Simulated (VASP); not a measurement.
Given:

```yaml
crystal:
  lattice:
    - [0.00000, 2.93508, 2.93508]
    - [2.93508, 0.00000, 2.93508]
    - [2.93508, 2.93508, 0.00000]
  atoms:
    - { symbol: Pb, position: [0.00000, 0.00000, 0.00000] }
    - { symbol: S, position: [0.50000, 0.50000, 0.50000] }
```

All values below come from PBE GGA with D3 dispersion (Becke-Johnson damping), VASP's PBE PAW potentials (set 64) (plane waves; VASP). Settings: 520 eV cut-off, 8×8×8 Γ-centred mesh, Gaussian smearing of 0.050 eV, potentials Pb_d S.

Q: The job: PbS (rock salt), 2 atoms, PBE-D3(BJ), static run, 520 eV, 8×8×8 Γ-centred mesh. Roughly how much core time does it take on a busy server core?

A: About 40 core-seconds (one run on a shared machine, a rough figure). It had 29 irreducible k-points, 14 bands, up to 1380 plane waves and 14 electronic steps.

The compound is PbS in the rock salt structure. This cell is one point of a volume scan, at 0.97 of the reference volume.
